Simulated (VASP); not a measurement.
Calculation: LDA (Ceperley-Alder, Perdew-Zunger), VASP's LDA PAW potentials (set 64) (plane waves; VASP).

The input files of a VASP run:

INCAR:
```
ALGO=Normal
EDIFF=1E-6
EDIFFG=-0.02
ENCUT=500
IBRION=2
ISIF=3
ISMEAR=0
LASPH=.True.
LCHARG=.False.
LMAXMIX=4
LREAL=.False.
LWAVE=.False.
NELM=100
NSW=40
PREC=Accurate
PSTRESS=200
SIGMA=0.05
SYSTEM=CdSe
```

### KPOINTS
```
Automatic
0
Gamma
 8 8 8
0 0 0
```

File POSCAR:
```
CdSe
1
    0.0000000000     2.8870713620     2.8870713620
    2.8870713620     0.0000000000     2.8870713620
    2.8870713620     2.8870713620     0.0000000000
Cd Se
1 1
Direct
  0.0000000000   0.0000000000   0.0000000000
  0.2500000000   0.2500000000   0.2500000000
```

POTCAR, in this order: Cd Se (LDA.64 set). Program: vasp_std.

Output of the run:

File OSZICAR:
```
       N       E                     dE             d eps       ncg     rms          rms(c)
DAV:   1     0.109254009306E+03    0.10925E+03   -0.90582E+03   778   0.123E+03
DAV:   2    -0.266796232825E+01   -0.11192E+03   -0.10744E+03   869   0.297E+02
DAV:   3    -0.694249285188E+01   -0.42745E+01   -0.42657E+01   889   0.602E+01
DAV:   4    -0.696263444754E+01   -0.20142E-01   -0.20140E-01   844   0.416E+00
DAV:   5    -0.696274910965E+01   -0.11466E-03   -0.11466E-03   844   0.276E-01    0.933E+00
DAV:   6    -0.661757294992E+01    0.34518E+00   -0.63373E-01  1077   0.126E+01    0.679E+00
DAV:   7    -0.658557618721E+01    0.31997E-01   -0.18198E-01   814   0.355E+00    0.245E+00
DAV:   8    -0.658281568492E+01    0.27605E-02   -0.21763E-02   799   0.236E+00    0.264E-01
DAV:   9    -0.658247655819E+01    0.33913E-03   -0.24658E-03   834   0.843E-01    0.741E-02
DAV:  10    -0.658245162763E+01    0.24931E-04   -0.17650E-04   849   0.222E-01    0.297E-02
DAV:  11    -0.658245489091E+01   -0.32633E-05   -0.17580E-05   779   0.430E-02    0.935E-03
DAV:  12    -0.658245448192E+01    0.40899E-06   -0.33849E-06   704   0.318E-02
   1 F= -.57456458E+00 E0= -.57456458E+00  d E =-.574565E+00
       N       E                     dE             d eps       ncg     rms          rms(c)
DAV:   1    -0.151979139093E+02   -0.86155E+01   -0.16868E+02   869   0.181E+02    0.268E+01
DAV:   2    -0.557205745951E+01    0.96259E+01   -0.36185E+01   779   0.111E+02    0.561E+00
DAV:   3    -0.516590685246E+01    0.40615E+00   -0.19127E+00   794   0.148E+01    0.271E+00
DAV:   4    -0.505534633348E+01    0.11056E+00   -0.21558E-01   804   0.268E+00    0.159E+00
DAV:   5    -0.504948842652E+01    0.58579E-02   -0.12506E-02   970   0.177E+00    0.627E-01
DAV:   6    -0.504917232111E+01    0.31611E-03   -0.47921E-03   849   0.687E-01    0.161E-01
DAV:   7    -0.504913105135E+01    0.41270E-04   -0.27825E-04   844   0.217E-01    0.950E-02
DAV:   8    -0.504912524286E+01    0.58085E-05   -0.32214E-05   824   0.408E-02    0.132E-02
DAV:   9    -0.504912542696E+01   -0.18410E-06   -0.39606E-07   477   0.625E-03
   2 F= -.26082230E+00 E0= -.26082230E+00  d E =0.313742E+00
       N       E                     dE             d eps       ncg     rms          rms(c)
DAV:   1    -0.964802619641E+01   -0.45989E+01   -0.71958E+01   799   0.137E+02    0.191E+01
DAV:   2    -0.670540950473E+01    0.29426E+01   -0.70052E+00   799   0.503E+01    0.879E+00
DAV:   3    -0.634933185905E+01    0.35608E+00   -0.62052E-01   854   0.114E+01    0.760E+00
DAV:   4    -0.625512189306E+01    0.94210E-01   -0.11277E-01   774   0.298E+00    0.190E+00
DAV:   5    -0.625082968709E+01    0.42922E-02   -0.50205E-03   824   0.863E-01    0.675E-01
DAV:   6    -0.625023707703E+01    0.59261E-03   -0.17847E-03   935   0.610E-01    0.164E-01
DAV:   7    -0.625029294693E+01   -0.55870E-04   -0.40301E-04   769   0.267E-01    0.512E-02
DAV:   8    -0.625028980683E+01    0.31401E-05   -0.41574E-05   874   0.101E-01    0.115E-02
DAV:   9    -0.625028969261E+01    0.11422E-06   -0.36865E-06   779   0.311E-02
   3 F= -.70373442E+00 E0= -.70373442E+00  d E =-.129170E+00
       N       E                     dE             d eps       ncg     rms          rms(c)
DAV:   1    -0.623536583124E+01    0.14924E-01   -0.30788E-02   859   0.264E+00    0.282E-01
DAV:   2    -0.623394373381E+01    0.14221E-02   -0.36397E-03   854   0.113E+00    0.119E-01
DAV:   3    -0.623381016957E+01    0.13356E-03   -0.33157E-04   819   0.231E-01    0.982E-02
DAV:   4    -0.623379071751E+01    0.19452E-04   -0.38040E-05   769   0.672E-02    0.115E-02
DAV:   5    -0.623378953233E+01    0.11852E-05   -0.68623E-06   779   0.501E-02    0.761E-03
DAV:   6    -0.623378949699E+01    0.35336E-07   -0.11678E-06   382   0.152E-02
   4 F= -.70397085E+00 E0= -.70397085E+00  d E =-.129406E+00
```

File OUTCAR:
```
------------------------ aborting loop because EDIFF is reached ----------------------------------------
  FORCE on cell =-STRESS in cart. coord.  units (eV):
  Direction    XX          YY          ZZ          XY          YZ          ZX
  --------------------------------------------------------------------------------------
  Total        5.5091303      5.5091303      5.5091303      0.0000000      0.0000000      0.0000000
  in kB      199.2517537    199.2517537    199.2517537      0.0000000      0.0000000      0.0000000
  external PRESSURE =      -0.7482463 kB  Pullay stress =     200.0000000 kB
  volume of cell :       44.30
      direct lattice vectors                 reciprocal lattice vectors
    -0.000000000  2.808366776  2.808366776    -0.178039423  0.178039423  0.178039423
     2.808366776 -0.000000000  2.808366776     0.178039423 -0.178039423  0.178039423
     2.808366776  2.808366776  0.000000000     0.178039423  0.178039423 -0.178039423
  FREE ENERGIE OF THE ION-ELECTRON SYSTEM (eV)
  ---------------------------------------------------
  free  energy   TOTEN  =        -6.2337894970 eV

  energy  without entropy=       -6.2337894970  energy(sigma->0) =       -6.23378950
  enthalpy is  TOTEN    =        -0.7039708505 eV   P V=        5.5298186465

 reached required accuracy - stopping structural energy minimisation
```
(Selected blocks of OUTCAR.)

CONTCAR:
```
CdSe
   1.00000000000000
    -0.0000000000000000    2.8083667761759075    2.8083667761759075
     2.8083667761759075   -0.0000000000000000    2.8083667761759075
     2.8083667761759075    2.8083667761759075    0.0000000000000000
  Cd              Se
     1     1
Direct
     1.0000000000000000    1.0000000000000000    0.0000000000000000
     0.2500000000000000    0.2500000000000000    0.2500000000000000
```

### OUTCAR
```
 val. band max:        3.1238200327   @ k =   0.0000   0.0000   0.0000

 cond. band min:       3.9559784642   @ k =   0.0000   0.0000   0.0000


 Fermi energy:         3.3996683978

 k-point     1 :       0.0000    0.0000    0.0000
  band No.  band energies     occupation
      1     -11.2125      2.00000
      2      -6.0302      2.00000
      3      -6.0302      2.00000
      4      -6.0302      2.00000
      5      -5.3274      2.00000
      6      -5.3274      2.00000
      7       3.1238      2.00000
      8       3.1238      2.00000
      9       3.1238      2.00000
     10       3.9560      0.00000
     11       8.8000      0.00000
     12       8.8000      0.00000
     13       8.8000      0.00000

 k-point     2 :       0.1250    0.0000    0.0000
  band No.  band energies     occupation
      1     -11.1220      2.00000
      2      -5.9988      2.00000
      3      -5.9988      2.00000
      4      -5.9785      2.00000
      5      -5.3304      2.00000
      6      -5.3304      2.00000
      7       1.6478      2.00000
      8       2.9182      2.00000
      9       2.9182      2.00000
     10       5.0001      0.00000
     11       8.7015      0.00000
     12       9.0834      0.00000
     13       9.0834      0.00000

 k-point     3 :       0.2500    0.0000    0.0000
  band No.  band energies     occupation
      1     -10.8989      2.00000
      2      -5.9305      2.00000
      3      -5.9305      2.00000
      4      -5.7634      2.00000
      5      -5.3261      2.00000
      6      -5.3261      2.00000
      7      -0.3084      2.00000
      8       2.4785      2.00000
      9       2.4785      2.00000
     10       5.5828      0.00000
     11       9.2605      0.00000
     12       9.4833      0.00000
     13       9.4833      0.00000

 k-point     4 :       0.3750    0.0000    0.0000
  band No.  band energies     occupation
      1     -10.6718      2.00000
      2      -5.8777      2.00000
      3      -5.8777      2.00000
...
```

Energy and stress use the plane-wave basis of the starting cell.

The compound is CdSe in the zinc blende structure, whereas wurtzite is the usual form. This run relaxes it under an external pressure of 20 GPa, at which real CdSe has the rock salt structure, so the compressed zinc blende cell is hypothetical. Symmetry was kept, so distortions that lower it aren't found.
